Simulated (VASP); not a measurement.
These are PBE GGA, VASP's PBE PAW potentials (set 64) (plane waves; VASP 6.6.1) values and carry that method's errors.

The input files of a VASP run:

**INCAR**
```
ALGO = Normal
EDIFF = 1E-7
ENCUT = 600
GGA = PE
ISIF = 2
ISMEAR = 0
LASPH = .True.
LCHARG = .False.
LMAXMIX = 6
LREAL = .False.
LWAVE = .False.
NELM = 100
PREC = Accurate
SIGMA = 0.05
SYSTEM = EuO
```

File KPOINTS:
```
kpoints
0
G
8 8 8
0 0 0
```

**POSCAR**
```
EuO
1.0
  0.0000000000   2.4888842370   2.4888842370
  2.4888842370   0.0000000000   2.4888842370
  2.4888842370   2.4888842370   0.0000000000
Eu O
1 1
Cartesian
 -0.1500000000  -0.0000000000  -0.0000000000
  2.4888842370   2.4888842370   2.4888842370
```

POTCAR, in this order: Eu_2 O (PBE.64 set). Program: vasp_std.

Output of the run:

OUTCAR:
```
 ion  position               nearest neighbor table
   1  0.030  0.970  0.970-   2 2.34   2 2.49   2 2.49   2 2.49   2 2.49   2 2.64
   2  0.500  0.500  0.500-   1 2.34   1 2.49   1 2.49   1 2.49   1 2.49   1 2.64
  LATTYP: Found a face centered cubic cell.
 ALAT       =     4.9777684740
 Subroutine PRICEL returns:
 Original cell was already a primitive cell.
 Subroutine GETGRP returns: Found  8 space group operations
The static configuration has the point symmetry C_4v.
The dynamic configuration has the point symmetry C_4v.
 Subroutine INISYM returns: Found  8 space group operations
 Subroutine IBZKPT returns following result:
 Found     59 irreducible k-points:

 Following reciprocal coordinates:
            Coordinates               Weight
  0.000000  0.000000  0.000000      1.000000
  0.125000  0.000000  0.000000      8.000000
  0.250000  0.000000  0.000000      8.000000
  0.375000  0.000000  0.000000      8.000000
  0.500000  0.000000  0.000000      4.000000
  0.125000  0.125000  0.000000      4.000000
  0.000000  0.125000  0.125000      2.000000
  0.250000  0.125000  0.000000     16.000000
  0.000000  0.250000  0.125000      8.000000
...
```

File OSZICAR:
```
       N       E                     dE             d eps       ncg     rms          rms(c)
DAV:   1     0.104187488817E+03    0.10419E+03   -0.67980E+03  1322   0.136E+03
DAV:   2    -0.576350608348E+01   -0.10995E+03   -0.10429E+03  1973   0.347E+02
DAV:   3    -0.149951943767E+02   -0.92317E+01   -0.91012E+01  2017   0.103E+02
DAV:   4    -0.151422291702E+02   -0.14703E+00   -0.14661E+00  2072   0.113E+01
DAV:   5    -0.151429950976E+02   -0.76593E-03   -0.76573E-03  1894   0.689E-01    0.170E+01
DAV:   6    -0.132834533193E+02    0.18595E+01   -0.13097E+01  2069   0.305E+01    0.169E+01
DAV:   7    -0.131895810525E+02    0.93872E-01   -0.55964E-01  2005   0.719E+00    0.100E+01
DAV:   8    -0.132003835513E+02   -0.10802E-01   -0.82296E-02  2038   0.387E+00    0.464E-01
DAV:   9    -0.132003459490E+02    0.37602E-04   -0.27790E-03  1644   0.518E-01    0.136E-01
DAV:  10    -0.132007526939E+02   -0.40674E-03   -0.70148E-04  1924   0.320E-01    0.671E-02
DAV:  11    -0.132007607495E+02   -0.80556E-05   -0.35224E-05  2075   0.833E-02    0.269E-02
DAV:  12    -0.132007667754E+02   -0.60258E-05   -0.10435E-05  1445   0.331E-02    0.347E-03
DAV:  13    -0.132007668475E+02   -0.72102E-07   -0.47882E-07  1900   0.808E-03
   1 F= -.13200767E+02 E0= -.13200767E+02  d E =-.461180E-17
```

OUTCAR:
```
------------------------ aborting loop because EDIFF is reached ----------------------------------------
  FORCE on cell =-STRESS in cart. coord.  units (eV):
  Direction    XX          YY          ZZ          XY          YZ          ZX
  --------------------------------------------------------------------------------------
  Total        0.5586176     -0.1186946     -0.1186946     -0.0000000      0.0000000      0.0000000
  in kB       29.0255918     -6.1673326     -6.1673326     -0.0000000      0.0000000      0.0000000
  external PRESSURE =       5.5636422 kB  Pullay stress =       0.0000000 kB
  volume of cell :       30.84
      direct lattice vectors                 reciprocal lattice vectors
     0.000000000  2.488884237  2.488884237    -0.200893233  0.200893233  0.200893233
     2.488884237  0.000000000  2.488884237     0.200893233 -0.200893233  0.200893233
     2.488884237  2.488884237  0.000000000     0.200893233  0.200893233 -0.200893233
 POSITION                                       TOTAL-FORCE (eV/Angst)
 -----------------------------------------------------------------------------------
      4.82777      2.48888      2.48888         0.351319      0.000000      0.000000
      2.48888      2.48888      2.48888        -0.351319      0.000000      0.000000
 -----------------------------------------------------------------------------------
    total drift:                                0.000072     -0.000000     -0.000000
  FREE ENERGIE OF THE ION-ELECTRON SYSTEM (eV)
  ---------------------------------------------------
  free  energy   TOTEN  =       -13.2007668475 eV

  energy  without entropy=      -13.2007668475  energy(sigma->0) =      -13.20076685
```
(Selected blocks of OUTCAR.)

OUTCAR:
```
 val. band max:        1.5372621326   @ k =   0.5000   0.5000   0.0000

 cond. band min:       4.2679541385   @ k =   0.0000   0.5000   0.5000


 Fermi energy:         1.8149586813

 k-point     1 :       0.0000    0.0000    0.0000
  band No.  band energies     occupation
      1     -13.9660      2.00000
      2     -12.7973      2.00000
      3     -12.7973      2.00000
      4     -12.7106      2.00000
      5       1.3845      2.00000
      6       1.3845      2.00000
      7       1.4167      2.00000
      8       5.9801      0.00000
      9       7.5693      0.00000
     10       7.6875      0.00000
     11       7.6875      0.00000

 k-point     2 :       0.1250    0.0000    0.0000
  band No.  band energies     occupation
      1     -14.4724      2.00000
      2     -12.8381      2.00000
      3     -12.8155      2.00000
      4     -12.2465      2.00000
      5       0.8453      2.00000
      6       1.1413      2.00000
      7       1.2215      2.00000
      8       6.7463      0.00000
      9       7.4669      0.00000
     10       7.9782      0.00000
     11       8.0020      0.00000

 k-point     3 :       0.2500    0.0000    0.0000
  band No.  band energies     occupation
      1     -15.2322      2.00000
      2     -12.8786      2.00000
      3     -12.8586      2.00000
      4     -11.6457      2.00000
      5      -0.0565      2.00000
      6       0.6205      2.00000
      7       0.6879      2.00000
      8       7.4123      0.00000
      9       8.5569      0.00000
     10       8.9120      0.00000
     11       8.9228      0.00000

 k-point     4 :       0.3750    0.0000    0.0000
  band No.  band energies     occupation
      1     -15.7889      2.00000
      2     -12.9161      2.00000
      3     -12.9007      2.00000
      4     -11.2498      2.00000
      5      -0.7671      2.00000
      6       0.1684      2.00000
      7       0.2120      2.00000
      8       7.8805      0.00000
      9      10.0048      0.00000
...
```

The 4f electrons are frozen in the core of the lanthanide potential, so 4f levels, which can set the real gap, and their magnetism are missing.

The compound is EuO in the rock salt structure. This cell was strained or had an atom moved on purpose.
